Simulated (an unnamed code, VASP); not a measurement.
# MoS2: VASP beside the unnamed code

Aim: how closely do two programs agree when they are given the same cell, functional and k mesh? The cell is generated by rule, not measured, and may not be a known phase. Of the first pair: The structure shown is the start of the unnamed-code relaxation below; VASP solves that cell, so the two are compared at the walk's first step.

Calculated with the unnamed code; plane waves, with VASP 6.6.1 beside it; PBE with D3(BJ).

### 1. The structure

It takes space group R3m (No. 160, trigonal). The conventional cell has a = 3.170 Å, b = 3.170 Å, c = 18.400 Å, α = 90.00°, β = 90.00°, γ = 120.00°. Nearest to S lie 3 Mo at 2.40 Å. S has 3 Mo at 2.40 Å nearest. Nearest to Mo lie 6 S at 2.40 Å. Farther neighbours and most contacts between anions are not listed.

### 2. The unnamed code: relaxation, PBE with D3(BJ)

The unnamed code runs on its default PAW (the set named soft_2) files.

The two programs are compared at the cell with which this relaxation starts, whose forces are those of its first step.

File input.yaml:

```yaml
crystal:
  lattice:
    - [3.17, 0.0, 0.0]
    - [-1.585, 2.74530053, 0.0]
    - [0.0, 0.0, 18.4]
  atoms:
    - { symbol: S, position: [0.3333333333, 0.6666666667, 0.0] }
    - { symbol: Mo, position: [0.0, 0.0, 0.0847826087] }
    - { symbol: S, position: [0.3333333333, 0.6666666667, 0.1695652174] }
    - { symbol: S, position: [0.0, 0.0, 0.3333333333] }
    - { symbol: Mo, position: [0.6666666667, 0.3333333333, 0.418115942] }
    - { symbol: S, position: [0.0, 0.0, 0.5028985507] }
    - { symbol: S, position: [0.6666666667, 0.3333333333, 0.6666666667] }
    - { symbol: Mo, position: [0.3333333333, 0.6666666667, 0.7514492754] }
    - { symbol: S, position: [0.6666666667, 0.3333333333, 0.8362318841] }
kpoints:
  mp_grid: { grid: [8, 8, 2] }
scf:
  occupations: { method: fixed }
  max_iter: 120
hamiltonian:
  xc: pbe
  dispersion: d3bj
output: {}
relax:
  f_tol: 0.01
  max_steps: 40
  cell: { fix: [a, b, angles] }
```

Command:

```console
> dft run input.yaml --threads 8 --pin off --max-ram 20480MiB --backend cpu --events-out ev --progress --plain --runs-dir out
```

Numbers of over 12 decimals in the logs are rounded to 6 here.

The program printed:

```text
Engine: dft, x86_64-unknown-linux-gnu
Pseudopotentials: kind: paw
Pseudopotential: S, paw, valence charge 6, recommended cutoff 420 eV (normal), S.paw
Pseudopotential: Mo, paw, valence charge 14, recommended cutoff 420 eV (normal), Mo.paw
Functional definition: PBE
  parameter kappa = 0.804
  parameter beta = 0.066725
  exchange = pbe_x(kappa = kappa, mu = beta*pi^2/3)
  correlation = pbe_c(beta = beta)
Crystal: 9 atoms, lattice volume = 160.128 Å³
Basis set: ecut = 420 eV, 3157 PW (Γ), exchange–correlation on 48×48×250 points (8 copies of the dense FFT grid, shifted against one another)
Bands: 48, of which v1, the nominal top of the filled ones, is band 39 counted from 1 (38 counted from 0)
Symmetry: 18 space group operations
Space group: R3m (ITA 160), of the structure as read, at distance tolerance 5.4e-5 Å
k-points: 20 of 128 (time reversal used)
Non-local potential: S, projectors of the file, l = 0: 2, l = 1: 2, l = 2: 2
Non-local potential: Mo, projectors of the file, l = 0: 3, l = 1: 2, l = 2: 2, l = 3: 1
PAW form: soft (Blöchl's): semilocal exchange-correlation on the pseudo side does not see the compensation charge
PAW one-centre angular grid: S, 110 points (default); XC on 64 Gauss nodes
PAW one-centre angular grid: Mo, 590 points (default); XC on 64 Gauss nodes
Initial density: superposition of atomic densities (neutral atoms: chi_scale 0, normalization atom), corrected by the library's trained network
Initial wavefunctions: pseudopotential atomic-orbital guess
Functional: x = pbe(κ = 0.804, μ = 0.219515), c = pbe(β = 0.066725)
SCF iter   1: F=—  HF=-20292.106660 eV  |F-HF|=—  |Δ(HF+E_count)|=         —  Δρ=5.44e-3  dr2=1.22e-2  ethr=1.77e-3  ⟨swp⟩=5.0  Hψ=3184  notcnv=0  defer=102
preconditioner: auto → Resta (q_TF=auto, 2.420 Å⁻¹)  ε∞=8.7  [insulator: Δε(μ)=0.984 eV  Ē_g=7.777 eV  n_scr=44 (ndim 8)  ℏωp=21.6 eV  f_vac=0.014  ε∞_Penn≈8.7]
SCF iter   2: F=—  HF=-20292.120705 eV  |F-HF|=—  |Δ(HF+E_count)|=   1.40e-2  Δρ=3.12e-3  dr2=3.73e-3  ethr=1.56e-5  ⟨swp⟩=2.0  Hψ=1707  notcnv=0  defer=133
SCF iter   3: F=—  HF=-20292.128062 eV  |F-HF|=—  |Δ(HF+E_count)|=   7.36e-3  Δρ=4.98e-4  dr2=9.51e-4  ethr=4.79e-6  ⟨swp⟩=2.0  Hψ=1433  notcnv=0  defer=133
SCF iter   4: F=—  HF=-20292.127995 eV  |F-HF|=—  |Δ(HF+E_count)|=   6.66e-5  Δρ=1.19e-4  dr2=1.59e-5  ethr=1.22e-6  ⟨swp⟩=2.0  Hψ=1248  notcnv=0  defer=83
SCF iter   5: F=—  HF=-20292.127777 eV  |F-HF|=—  |Δ(HF+E_count)|=   2.18e-4  Δρ=5.48e-5  dr2=4.71e-6  ethr=2.04e-8  ⟨swp⟩=2.0  Hψ=1341  notcnv=0  defer=53
SCF iter   6: F=-20292.127782 eV  HF=-20292.127782 eV  |F-HF|=6.12e-8  |Δ(HF+E_count)|=   4.64e-6  Δρ=8.32e-6  dr2=8.50e-8  ethr=1.28e-10  ⟨swp⟩=4.0  Hψ=4332  notcnv=0
SCF 1 converged in 6 iterations: F = -20292.127782 eV  dr2 = 8.50e-8
  greatest PAW one-centre occupation: 0.998 electrons in one spin orbital (limit 2), on the Mo atom at site 7 (counted from 0), in its partial waves of l = 0
relax step   1: F+E_penalty+E_count = -20292.12778200 eV  Δ(F+E_penalty+E_count) = +0.000e0 eV  max|allowed force component| = 2.865e-2 eV/Å  Δτ_max = 0.0000 Å  P = -1.436 GPa  Ω = 160.128 Å³  fix = [a, b, alpha, beta, gamma]  reactions: a -1.679, b -1.679 GPa  (6 SCF iters, dr2 threshold 1.00e-7 eV, accepted)
[...]
relax step   3: F+E_penalty+E_count = -20292.14329994 eV  Δ(F+E_penalty+E_count) = -4.329e-3 eV  max|allowed force component| = 4.724e-2 eV/Å  Δτ_max = 0.0264 Å  P = -0.856 GPa  Ω = 156.446 Å³  energy of the carried Pulay correction = +4.233e-4 eV  fix = [a, b, alpha, beta, gamma]  reactions: a -1.391, b -1.391 GPa  (6 SCF iters, dr2 threshold 3.07e-7 eV, accepted)
[...]
relax step   4: F+E_penalty+E_count = -20292.14369944 eV  Δ(F+E_penalty+E_count) = -3.995e-4 eV  max|allowed force component| = 3.074e-3 eV/Å  Δτ_max = 0.0050 Å  P = -0.986 GPa  Ω = 156.127 Å³  energy of the carried Pulay correction = +4.605e-4 eV  fix = [a, b, alpha, beta, gamma]  reactions: a -1.479, b -1.479 GPa  (5 SCF iters, dr2 threshold 1.39e-7 eV, accepted)
[...]
relax step   5: F+E_penalty+E_count = -20292.14322489 eV  Δ(F+E_penalty+E_count) = +4.745e-4 eV  max|allowed force component| = 3.117e-3 eV/Å  Δτ_max = 0.0000 Å  P = -0.985 GPa  Ω = 156.127 Å³  fix = [a, b, alpha, beta, gamma]  reactions: a -1.478, b -1.478 GPa  stress off target by 1.35e-4 GPa on what of the cell is left free  SCF on the basis re-selected at this cell (its energy is not comparable with the rows above)  (6 SCF iters)
basis re-selected at this cell: Δ(F+E_penalty+E_count) = +4.745e-4 eV, ΔP = +0.001 GPa vs the last step (what re-selecting the basis moved, of the pressure what is left beyond the Pulay correction that the steps carried, after the strain that the cell walked since its last selection, with what the two solves' SCF thresholds leave and, on support functions, any second-order correction that the steps lacked; it is no measure of the basis error at this ecutwfc). The dense FFT grid was sized anew with the basis: this SCF ran on 24×24×120 points, the steps before it on 24×24×125, so part of this shift can come from that change (see relax.cell in the input reference). [rest of the remark cut]
SCF converged after 6 iterations
Free energy (F): -20292.143225 eV
Harris-Foulkes:  -20292.143225 eV  (|F-HF|=7.28e-12)
Internal energy: -20292.143225 eV  (E = F + TS)
E sigma→0 (E₀):  -20292.143225 eV
Fermi energy:    11.550866 eV
--- Per-component energies (eV) ---
  E_band       = -432.122198
  E_kinetic    = 1970.006984
  E_local      = -5547.433311  (includes V_loc(G=0)·N_el)
  E_nonlocal   = 597.811065
  E_hartree    = 2112.008107
  E_xc         = -1136.465028
  E_vxc        = -1216.361618  (∫ρ·V_xc dr)
  E_paw        = -13204.698334  (= ΣΔE_a)
  E_vpaw       = -460.161053  (= ΣTr[D̂ρ^β])
  E_aug_tail   = 0.000120  (compensation charges beyond the density's cutoff)
  E_ewald      = -5079.441937
  E_disp       = -3.930892  (pairwise vdW)
  E_smearing   = -0.000000  (= −TS)
  E_closure    = -0.000000  (closes the sum)
  Σ components = -20292.143225   (vs F -20292.143225, Δ=0.00e0)
--- Forces (eV/Å), atoms counted from 1 ---
  atom   1  S      0.00000000     0.00000000    -0.00237832
  atom   2  Mo    -0.00000000     0.00000000     0.00311692
  atom   3  S     -0.00000000    -0.00000000    -0.00073965
  atom   4  S      0.00000000    -0.00000000    -0.00237832
  atom   5  Mo     0.00000000     0.00000000     0.00311692
  atom   6  S      0.00000000    -0.00000000    -0.00073965
  atom   7  S      0.00000000    -0.00000000    -0.00237832
  atom   8  Mo     0.00000000    -0.00000000     0.00311692
  atom   9  S      0.00000000    -0.00000000    -0.00073965
  max |Σ_I F_I| component: 3.14e-6 eV/Å
--- Stress (GPa, compression-positive) ---
       -1.478000       0.000000      -0.000000
        0.000000      -1.478000       0.000000
       -0.000000       0.000000      -0.000135
  P = ⅓ Tr σ = -0.9854 GPa (-9.854 kbar)
--- Relaxed structure (4 steps of the walk, 4 accepted, 1 SCFs on fresh bases) ---
  F+E_penalty+E_count = -20292.14322489 eV   max|allowed force component| = 3.117e-3 eV/Å   (the final SCF, on the basis selected at the relaxed cell)
  cell:  # Å, volume = 156.1265 Å³
    - [3.170000, 0, 0]
    - [-1.585000, 2.745301, 0]
    - [0, 0, 17.940209]
  atoms:
    - { symbol: S, position: [0.333333, 0.666667, -0.00203567] }
    - { symbol: Mo, position: [0, 0, 0.084751] }
    - { symbol: S, position: [0.333333, 0.666667, 0.171633] }
    - { symbol: S, position: [0, 0, 0.331298] }
    - { symbol: Mo, position: [0.666667, 0.333333, 0.418084] }
    - { symbol: S, position: [0, 0, 0.504966] }
    - { symbol: S, position: [0.666667, 0.333333, 0.664631] }
    - { symbol: Mo, position: [0.333333, 0.666667, 0.751417] }
    - { symbol: S, position: [0.666667, 0.333333, 0.838300] }
```

Elapsed: 9.1 s, on 8 threads of Intel Xeon at 2.70GHz, shared host; peak memory 0.69 GiB.

The column dr2 measures how far the density is from self-consistency, as an energy; F and HF (Harris–Foulkes) agree once it is small.

### 3. VASP: single point, PBE with D3(BJ), start cell, pair 1

The same cell, functional and mesh now go to VASP, with its own data sets.

Lines of VASP's logs that name or quote its potential files are left out.

File INCAR:

```
SYSTEM = MoS2
PREC = Accurate
ENCUT = 400
EDIFF = 1E-06
NELM = 120
ISMEAR = 0
SIGMA = 0.01
LREAL = .FALSE.
ALGO = Normal
GGA = PE
IVDW = 12
NBANDS = 48
LASPH = .TRUE.
LORBIT = 11
LWAVE = .FALSE.
LCHARG = .FALSE.
ISIF = 2
GGA_COMPAT = .FALSE.
EFERMI = MIDGAP
KPAR = 2
```

File POSCAR:

```
MoS2
1.0
    3.1700000000      0.0000000000      0.0000000000
   -1.5850000000      2.7453010000      0.0000000000
    0.0000000000      0.0000000000     18.4000000000
S Mo
6 3
Direct
    0.3333332119      0.6666664238      0.0000000000
    0.3333332119      0.6666664238      0.1695652174
    0.0000000000      0.0000000000      0.3333333152
    0.0000000000      0.0000000000      0.5028985326
    0.6666666060      0.3333332119      0.6666666848
    0.6666666060      0.3333332119      0.8362319022
    0.0000000000      0.0000000000      0.0847826087
    0.6666666060      0.3333332119      0.4181159239
    0.3333332119      0.6666664238      0.7514492935
```

File KPOINTS:

```
Automatic mesh
0
Gamma
8 8 2
0 0 0
```

PAW data sets: S and Mo_sv (PBE family, release 64).

Command:

```console
> mpirun -np 2 vasp_std
```

The program printed:

```text
[banner, memory and clock lines left out]
running    2 mpi-ranks, on    1 nodes
 distrk:  each k-point on    1 cores,    2 groups
 distr:  one band on    1 cores,    1 groups

 POSCAR found type information on POSCAR S Mo
 POSCAR found :  2 types and       9 ions
 LDA part: xc-table for (Slater+PW92), standard interpolation
 POSCAR, INCAR and KPOINTS ok, starting setup
 FFT: planning ... GRIDC
 FFT: planning ... GRID_SOFT
 FFT: planning ... GRID
 WAVECAR not read
 entering main loop
       N       E                     dE             d eps       ncg     rms          rms(c)
DAV:   1     0.606172211655E+03    0.60617E+03   -0.38621E+04  2192   0.126E+03
DAV:   2    -0.337871630109E+02   -0.63996E+03   -0.61632E+03  2352   0.358E+02
DAV:   3    -0.689232074405E+02   -0.35136E+02   -0.34665E+02  2376   0.754E+01
DAV:   4    -0.697884724632E+02   -0.86527E+00   -0.85873E+00  2352   0.117E+01
DAV:   5    -0.698141203006E+02   -0.25648E-01   -0.25615E-01  2424   0.190E+00    0.417E+01
DAV:   6    -0.665544903728E+02    0.32596E+01   -0.29391E+01  2120   0.246E+01    0.163E+01
DAV:   7    -0.659933761819E+02    0.56111E+00   -0.13196E+01  2128   0.163E+01    0.101E+01
DAV:   8    -0.653911919528E+02    0.60218E+00   -0.23998E+00  2288   0.734E+00    0.352E+00
DAV:   9    -0.654194664524E+02   -0.28274E-01   -0.27074E-01  2480   0.198E+00    0.177E+00
DAV:  10    -0.653996565168E+02    0.19810E-01   -0.10468E-01  2272   0.155E+00    0.441E-01
DAV:  11    -0.654001464928E+02   -0.48998E-03   -0.54477E-03  2344   0.341E-01    0.209E-01
DAV:  12    -0.654000292775E+02    0.11722E-03   -0.38498E-04  2248   0.850E-02    0.115E-01
DAV:  13    -0.654000111028E+02    0.18175E-04   -0.39281E-04  2424   0.840E-02    0.372E-02
DAV:  14    -0.654000134745E+02   -0.23717E-05   -0.21551E-05  2328   0.223E-02    0.312E-02
DAV:  15    -0.654000150333E+02   -0.15588E-05   -0.35794E-06  2048   0.774E-03    0.946E-03
DAV:  16    -0.654000145102E+02    0.52309E-06   -0.16825E-06  1576   0.659E-03
   1 F= -.69227246E+02 E0= -.69227246E+02  d E =0.000000E+00
```

(Continued in part 2 of 2.)

[Lines on the potential files, build, host, timing and source positions are cut from VASP's logs without a mark.]

[Logs are printed without paths, hosts, clocks, repeated set-up lines and the standing remarks that a program may print on its own settings, such as how far it seeks lower states.]

[Hosts, paths, dates, database ids (printed as entryN), source tags and the programs' standing remarks are cut or masked in the printed files.]

[VASP runs that did not converge can be left out without a line of their own.]
